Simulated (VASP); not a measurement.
# NaCuCl2 (CuAu-ordered zincblende type (invented)) (P-4m2) in VASP: relaxation of the atoms with PBEsol

Aim: the relaxation of the atoms of NaCuCl2 (CuAu-ordered zincblende type (invented)) with PBEsol.

Everything below comes from runs of VASP 6.6.1. Logs are shortened: lines on timing, memory, paths and dates and some standing lists are left out, and cuts for length are marked.

## Step 1: The cell of the first run

Symmetry: P-4m2, No. 115, tetragonal system. Conventional cell: a = 4.014 Å, b = 4.014 Å, c = 5.817 Å, α = 90.00°, β = 90.00°, γ = 90.00°. Within 3.5 Å of Na (site symmetry -4m2) lie 4 Cl at 2.65 Å. Within 3.1 Å of Cu (site symmetry -4m2) lie 4 Cl at 2.33 Å. Cl (site symmetry 2mm) has 2 Cu at 2.33 Å and 2 Na at 2.65 Å within 3.1 Å.

## Step 2: Relaxation of the atoms, PBEsol (strain hydro of +0.005)

INCAR

```
SYSTEM = NaCuCl2
  ALGO = Normal
  EDIFF = 1E-6
  EDIFFG = -0.002
  ENCUT = 520
  GGA = PS
  IBRION = 2
  ISIF = 2
  ISMEAR = 0
  LASPH = .True.
  LCHARG = .False.
  LREAL = .False.
  LWAVE = .False.
  NELM = 100
  NSW = 50
  PREC = Accurate
  SIGMA = 0.01
```

KPOINTS

```
k-points
0
Gamma
  6 6 4
  0 0 0
```

POSCAR

```
NaCuCl2
1.0
    4.0143720026      0.0000000000      0.0000000000
    0.0000000000      4.0143720026      0.0000000000
    0.0000000000      0.0000000000      5.8173925014
Na Cu Cl
1 1 2
Direct
    0.0000000000      0.0000000000      0.0000000000
    0.5000000000      0.5000000000      0.5000000000
    0.0000000000      0.5000000000      0.2978366040
    0.5000000000      0.0000000000      0.7021633960
```

Potentials or basis: VASP PAW PBE potentials, release 64 (Na_pv, Cu, Cl).

Launch:

```console
$ cat potpaw_PBE.64/Na_pv/POTCAR potpaw_PBE.64/Cu/POTCAR potpaw_PBE.64/Cl/POTCAR > POTCAR
$ mpirun -np 1 vasp_std > vasp.out
```

OUTCAR:

```text
SYSTEM = NaCuCl2
   EDIFF = 1E-6
   EDIFFG = -0.002
   ENCUT = 520
   GGA = PS
   IBRION = 2
   ISIF = 2
   ISMEAR = 0
   LASPH = .True.
   LREAL = .False.
   NELM = 100
   NSW = 50
   PREC = Accurate

 ion  position               nearest neighbor table
   1  0.000  0.000  0.000-   3 2.65   4 2.65   3 2.65   4 2.65
   2  0.500  0.500  0.500-   3 2.33   4 2.33   4 2.33   3 2.33
   3  0.000  0.500  0.298-   2 2.33   2 2.33   1 2.65   1 2.65
   4  0.500  0.000  0.702-   2 2.33   2 2.33   1 2.65   1 2.65

  LATTYP: Found a simple tetragonal cell.
 ALAT       =     4.0143720026
 C/A-ratio  =     1.4491413595

  Lattice vectors:

 A1 = (   4.0143720026,   0.0000000000,   0.0000000000)
 A2 = (   0.0000000000,   4.0143720026,   0.0000000000)
 A3 = (   0.0000000000,   0.0000000000,   5.8173925014)

Analysis of symmetry for initial positions (statically):
=====================================================================
 Subroutine PRICEL returns:
 Original cell was already a primitive cell.

 Routine SETGRP: Setting up the symmetry group for a
 simple tetragonal supercell.

 Subroutine GETGRP returns: Found  8 space group operations
 (whereof  8 operations were pure point group operations)
 out of a pool of 16 trial point group operations.

The static configuration has the point symmetry D_2d.

Analysis of symmetry for dynamics (positions and initial velocities):
=====================================================================
 Subroutine PRICEL returns:
 Original cell was already a primitive cell.

 Routine SETGRP: Setting up the symmetry group for a
 simple tetragonal supercell.

 Subroutine GETGRP returns: Found  8 space group operations
 (whereof  8 operations were pure point group operations)
 out of a pool of 16 trial point group operations.

The dynamic configuration has the point symmetry D_2d.

 Subroutine INISYM returns: Found  8 space group operations
 (whereof  8 operations are pure point group operations),
 and found     1 'primitive' translations

----------------------------------------------------------------------------------------

                                     Primitive cell

  volume of cell :      93.7483

  direct lattice vectors                    reciprocal lattice vectors
     4.014372003  0.000000000  0.000000000     0.249104966  0.000000000  0.000000000
     0.000000000  4.014372003  0.000000000     0.000000000  0.249104966  0.000000000
     0.000000000  0.000000000  5.817392501     0.000000000  0.000000000  0.171898320

  length of vectors
     4.014372003  4.014372003  5.817392501     0.249104966  0.249104966  0.171898320

  position of ions in fractional coordinates (direct lattice)
     0.000000000  0.000000000  0.000000000
     0.500000000  0.500000000  0.500000000
     0.000000000  0.500000000  0.297836604
     0.500000000  0.000000000  0.702163396

  ion indices of the primitive-cell ions
   primitive index   ion index
                 1           1
                 2           2
                 3           3
                 4           4

----------------------------------------------------------------------------------------

 KPOINTS: k-points

Automatic generation of k-mesh.
 Grid dimensions read from file:
 generate k-points for:    6    6    4

 Generating k-lattice:

  Cartesian coordinates                     Fractional coordinates (reciprocal lattice)
     0.041517494  0.000000000  0.000000000     0.166666667  0.000000000  0.000000000
     0.000000000  0.041517494  0.000000000     0.000000000  0.166666667  0.000000000
     0.000000000  0.000000000  0.042974580     0.000000000  0.000000000  0.250000000

  Length of vectors
     0.041517494  0.041517494  0.042974580

  Shift w.r.t. Gamma in fractional coordinates (k-lattice)
     0.000000000  0.000000000  0.000000000

 Subroutine IBZKPT returns following result:
 ===========================================

 Found     30 irreducible k-points:

 Following reciprocal coordinates:
            Coordinates               Weight
  0.000000  0.000000  0.000000      1.000000
  0.166667  0.000000  0.000000      4.000000
  0.333333  0.000000  0.000000      4.000000
  0.500000  0.000000  0.000000      2.000000
  0.166667  0.166667  0.000000      4.000000
  0.333333  0.166667  0.000000      8.000000
[... 16 lines left out ...]
  0.333333  0.000000  0.500000      4.000000
  0.500000  0.000000  0.500000      2.000000
 [... further k-points ...]
   k-points           NKPTS =     30   k-points in BZ     NKDIM =     30   number of bands    NBANDS=     20
   number of dos      NEDOS =    301   number of ions     NIONS =      4
   total plane-waves  NPLWV =  43200
   dimension x,y,z NGX =    30 NGY =   30 NGZ =   48
   dimension x,y,z NGXF=    60 NGYF=   60 NGZF=   96
   ions per type =               1   1   2
   NGX,Y,Z   is equivalent  to a cutoff of  12.42, 12.42, 13.72 a.u.
   NGXF,Y,Z  is equivalent  to a cutoff of  24.85, 24.85, 27.43 a.u.
 SYSTEM =  NaCuCl2
   PREC   = accura    normal or accurate (medium, high low for compatibility)
   ISTART =      0    job   : 0-new  1-cont  2-samecut
   ICHARG =      2    charge: 1-file 2-atom 10-const
   ISPIN  =      1    spin polarized calculation?
   LNONCOLLINEAR =      F non collinear calculations
   LSORBIT =      F    spin-orbit coupling
   LASPH  =      T    aspherical Exc in radial PAW
   ENCUT  =  520.0 eV  38.22 Ry    6.18 a.u.   7.46  7.46 10.82*2*pi/ulx,y,z
   NELM   =    100;   NELMIN=  2; NELMDL= -5     # of ELM steps
   EDIFF  = 0.1E-05   stopping-criterion for ELM
   LREAL  =      F    real-space projection
   EDIFFG = -.2E-02   stopping-criterion for IOM
   NSW    =     50    number of steps for IOM
   IBRION =      2    ionic relax: 0-MD 1-quasi-New 2-CG
   NFREE  =      1    steps in history (QN), initial steepest desc. (CG)
   ISIF   =      2    stress and relaxation
   ISYM   =      2    0-nonsym 1-usesym 2-fastsym
   POTIM  = 0.5000    time-step for ionic-motion
   TEBEG  =    0.0;   TEEND  =   0.0 temperature during run
   PSTRESS=    0.0 pullay stress
   NELECT =      32.0000    total number of electrons
   NUPDOWN=      -1.0000    fix difference up-down
   EMIN   =  10.00;   EMAX   =-10.00  energy-range for DOS
   EFERMI =   0.00;   METHOD = LEGACY
   ISMEAR =     0;   SIGMA  =   0.01  broadening in eV -4-tet -1-fermi 0-gaus
   EFERMI_NEDOS =   21; number of points for ismear=-14 and -15
   IALGO  =     38    algorithm
   IMIX   =      4    mixing-type and parameters
     AMIX     =   0.40;   BMIX     =  1.00
     AMIX_MAG =   1.60;   BMIX_MAG =  1.00
  volume/ion in A,a.u.               =      23.44       158.16
  Fermi-wavevector in a.u.,A,eV,Ry     =   1.144117  2.162067 17.810065  1.309003
  Thomas-Fermi vector in A             =   2.280810
   LORBIT       =      0    0 simple, 1 ext, 2 COOP (PROOUT), +10 PAW based schemes
   GGA     = PS    functional components
   LHFCALC =     F    Hartree Fock is set to
   AEXX    =    0.0000 exact exchange contribution
   IVDW    =     0    specifies the selected vdW correction
   LEPSILON=     F    determine dielectric tensor
   LRPA    =     F    only Hartree local field effects (RPA)
 conjugate gradient relaxation of ions
 non-spin polarized calculation
 Gauss-broadening in eV      SIGMA  =   0.01
  energy-cutoff  :      520.00
  volume of cell :       93.75
 maximum number of plane-waves:      2554
 NGX is ok and might be reduce to    30
   NGX = 15   NGY = 15   NGZ = 21

--------------------------------------- Ionic step        1  -------------------------------------------

 number of electron      31.9999998 magnetization

 Free energy of the ion-electron system (eV)
  ---------------------------------------------------
  ext. energy  EPLUGINS =         0.00000000
  ---------------------------------------------------
  free energy    TOTEN  =       -13.80306253 eV

  energy without entropy =      -13.80306253  energy(sigma->0) =      -13.80306253

------------------------ aborting loop because EDIFF is reached ----------------------------------------

  FORCE on cell =-STRESS in cart. coord.  units (eV):
  Direction    XX          YY          ZZ          XY          YZ          ZX
  --------------------------------------------------------------------------------------
  -------------------------------------------------------------------------------------
  Total       -0.2988074     -0.2988074     -0.3052465      0.0000000      0.0000000      0.0000000
  in kB       -5.1066758     -5.1066758     -5.2167218      0.0000000      0.0000000      0.0000000
  external PRESSURE =      -5.1433578 kB  Pullay stress =       0.0000000 kB
[... 61 lines left out ...]
  energy  without entropy=      -13.8031005549  energy(sigma->0) =      -13.80310055

--------------------------------------- Ionic step        3  -------------------------------------------

 number of electron      31.9999998 magnetization

 Free energy of the ion-electron system (eV)
  ---------------------------------------------------
  ext. energy  EPLUGINS =         0.00000000
  ---------------------------------------------------
  free energy    TOTEN  =       -13.80313958 eV

  energy without entropy =      -13.80313958  energy(sigma->0) =      -13.80313958

 E-fermi :   2.0451     XC(G=0):  -8.3151

 val. band max:        1.9546586646   @ k =   0.0000   0.0000   0.0000
 cond. band min:       3.3262870132   @ k =   0.0000   0.0000   0.0000
 fundamental gap:      1.3716283486
 Fermi energy:         2.0451175619

 k-point     1 :       0.0000    0.0000    0.0000
  band No.  band energies     occupation
      1     -21.5639      2.00000
      2     -21.5639      2.00000
      3     -21.5436      2.00000
      4     -13.9353      2.00000
      5     -13.4286      2.00000
      6      -3.1148      2.00000
[... 12 lines left out ...]
     19       7.2835      0.00000
[... 513 lines left out ...]
      4     -13.5992      2.00000
      5     -13.5529      2.00000
      6      -3.7359      2.00000
[... 12 lines left out ...]
     19       8.0606      0.00000
     20       8.7751      0.00000

 [... further k-points ...]

------------------------ aborting loop because EDIFF is reached ----------------------------------------

  FORCE on cell =-STRESS in cart. coord.  units (eV):
  Direction    XX          YY          ZZ          XY          YZ          ZX
  --------------------------------------------------------------------------------------
  -------------------------------------------------------------------------------------
  Total       -0.2242342     -0.2242342     -0.2413889      0.0000000      0.0000000     -0.0000000
  in kB       -3.8322061     -3.8322061     -4.1253822      0.0000000      0.0000000     -0.0000000
  external PRESSURE =      -3.9299315 kB  Pullay stress =       0.0000000 kB
[... 19 lines left out ...]
  FREE ENERGIE OF THE ION-ELECTRON SYSTEM (eV)
  ---------------------------------------------------
  free  energy   TOTEN  =       -13.8031395806 eV

  energy  without entropy=      -13.8031395806  energy(sigma->0) =      -13.80313958

 reached required accuracy - stopping structural energy minimisation
```

It took 70 s on 1 thread of Intel Xeon Platinum 8259CL at 2.50GHz (Skylake/Cascade Lake), shared host; peak memory 0.23 GiB.

Results:

```yaml
Free_energy: -13.8031 eV
Energy_gained_by_relaxing: 0.0 meV/atom
Ionic_steps: 3
Pressure_after_relaxing: -0.4 GPa
Band_gap_on_the_k_mesh: 1.37 eV
```

Final structure:
```
Na Cu Cl
1.0
     4.01437    0.00000    0.00000
     0.00000    4.01437    0.00000
     0.00000    0.00000    5.81739
Na Cu Cl
1 1 2
Direct
  0.00000 0.00000 0.00000
  0.50000 0.50000 0.50000
  0.00000 0.50000 0.29852
  0.50000 0.00000 0.70148
```

Caveat: the cell differs from its parent crystal (strain hydro of +0.005); the PAW data sets were made with another functional, which shifts forces and pressure a little.
